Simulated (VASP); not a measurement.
Calculation: PBE GGA, VASP's PBE PAW potentials (set 64) (plane waves; VASP).

VASP ran on this input.

**KPOINTS**
```
kpoints
0
gamma
  14 14 2
0.5 0.5 0.5
```

File POSCAR:
```
CdI2
1
    4.2489710000     0.0000000000     0.0000000000
   -2.1244860000     3.6797170000     0.0000000000
    0.0000000000     0.0000000000    42.9628620000
Cd I
6 12
Direct
  0.3333330000   0.6666670000   0.2500000000
  0.6666670000   0.3333330000   0.7500000000
  0.0000000000   0.0000000000   0.4167000000
  0.0000000000   0.0000000000   0.5833000000
  0.0000000000   0.0000000000   0.0834000000
  0.0000000000   0.0000000000   0.9166000000
  0.6666670000   0.3333330000   0.3771000000
  0.3333330000   0.6666670000   0.6229000000
  0.3333330000   0.6666670000   0.1231000000
  0.6666670000   0.3333330000   0.8769000000
  0.3333330000   0.6666670000   0.9564000000
  0.6666670000   0.3333330000   0.0436000000
  0.6666670000   0.3333330000   0.5437000000
  0.3333330000   0.6666670000   0.4563000000
  0.3333330000   0.6666670000   0.7897000000
  0.6666670000   0.3333330000   0.2103000000
  0.0000000000   0.0000000000   0.7104000000
  0.0000000000   0.0000000000   0.2896000000
```

**INCAR**
```
SYSTEM = CdI2
PREC = Accurate; ENCUT = 300; LREAL = Auto
LASPH = T
EDIFF = 1E-6; NELM = 100; ALGO = Normal
LMAXMIX = 4
ISMEAR = 0; SIGMA = 0.05
GGA = PE
ISIF = 2
LWAVE = F; LCHARG = F; LORBIT = 11
NEDOS = 601
```

POTCAR, in this order: Cd I (PBE.64 set). Program: vasp_std.

Output of the run:

File OSZICAR:
```
       N       E                     dE             d eps       ncg     rms          rms(c)
DAV:   1     0.831430457814E+03    0.83143E+03   -0.49743E+04 19898   0.925E+02
DAV:   2     0.250722779785E+02   -0.80636E+03   -0.78503E+03 23466   0.247E+02
DAV:   3    -0.336731512505E+02   -0.58745E+02   -0.58354E+02 21637   0.668E+01
DAV:   4    -0.350585003509E+02   -0.13853E+01   -0.13836E+01 23861   0.103E+01
DAV:   5    -0.350770628546E+02   -0.18563E-01   -0.18558E-01 22263   0.134E+00    0.168E+01
DAV:   6    -0.332150057047E+02    0.18621E+01   -0.36854E+00 20460   0.917E+00    0.142E+01
DAV:   7    -0.331877876878E+02    0.27218E-01   -0.30266E+00 20811   0.511E+00    0.191E+00
DAV:   8    -0.330535678056E+02    0.13422E+00   -0.66509E-01 20401   0.367E+00    0.232E+00
DAV:   9    -0.330538174822E+02   -0.24968E-03   -0.41056E-02 22159   0.567E-01    0.126E+00
DAV:  10    -0.330528034923E+02    0.10140E-02   -0.49890E-03 21860   0.230E-01    0.450E-01
DAV:  11    -0.330521798260E+02    0.62367E-03   -0.14963E-03 21039   0.144E-01    0.170E-01
DAV:  12    -0.330521942341E+02   -0.14408E-04   -0.48039E-04 21895   0.653E-02    0.469E-02
DAV:  13    -0.330521971411E+02   -0.29071E-05   -0.15257E-05 22004   0.136E-02    0.377E-02
DAV:  14    -0.330521971414E+02   -0.22555E-09   -0.45026E-06 19164   0.109E-02
   1 F= -.33052197E+02 E0= -.33052197E+02  d E =-.719315E-11
```

**OUTCAR**
```
------------------------ aborting loop because EDIFF is reached ----------------------------------------
  FORCE on cell =-STRESS in cart. coord.  units (eV):
  Direction    XX          YY          ZZ          XY          YZ          ZX
  --------------------------------------------------------------------------------------
  Total        7.2899693      7.2899700      6.5364140     -0.0000010     -0.0000000      0.0000000
  in kB       17.3878102     17.3878119     15.5904534     -0.0000024     -0.0000000      0.0000000
  external PRESSURE =      16.7886918 kB  Pullay stress =       0.0000000 kB
  volume of cell :      671.72
      direct lattice vectors                 reciprocal lattice vectors
     4.248971000  0.000000000  0.000000000     0.235351100  0.135880047  0.000000000
    -2.124486000  3.679717000  0.000000000     0.000000000  0.271760029  0.000000000
     0.000000000  0.000000000 42.962862000     0.000000000  0.000000000  0.023275917
  FREE ENERGIE OF THE ION-ELECTRON SYSTEM (eV)
  ---------------------------------------------------
  free  energy   TOTEN  =       -33.0521971414 eV

  energy  without entropy=      -33.0521971413  energy(sigma->0) =      -33.05219714

 total charge

# of ion       s       p       d       tot
------------------------------------------
    1        0.386   0.244   9.550  10.179
    2        0.386   0.244   9.550  10.179
    3        0.386   0.244   9.550  10.180
    4        0.386   0.244   9.550  10.180
    5        0.385   0.243   9.550  10.177
    6        0.385   0.243   9.550  10.177
    7        1.514   2.776   0.014   4.305
    8        1.514   2.776   0.014   4.305
    9        1.515   2.775   0.014   4.304
   10        1.515   2.775   0.014   4.304
   11        1.515   2.775   0.014   4.304
   12        1.515   2.775   0.014   4.304
   13        1.515   2.776   0.014   4.305
   14        1.515   2.776   0.014   4.305
   15        1.514   2.776   0.014   4.304
   16        1.514   2.776   0.014   4.304
   17        1.515   2.776   0.014   4.305
   18        1.515   2.776   0.014   4.305
--------------------------------------------------
tot         20.487  34.770  57.467 112.725
```
(Selected blocks of OUTCAR.)

At this cut-off the stress carries a Pulay error, which pulls relaxed volumes low.

The structure comes from a computed database's CdI2 entry; how it stands against other phases isn't given here. The cell was not relaxed at this level. The run is one of a series of settings (NEDOS = 601, KPOINTS 14×14×2 Γ-centred mesh shifted by (0.5, 0.5, 0.5) against the base run), some of them coarse on purpose.
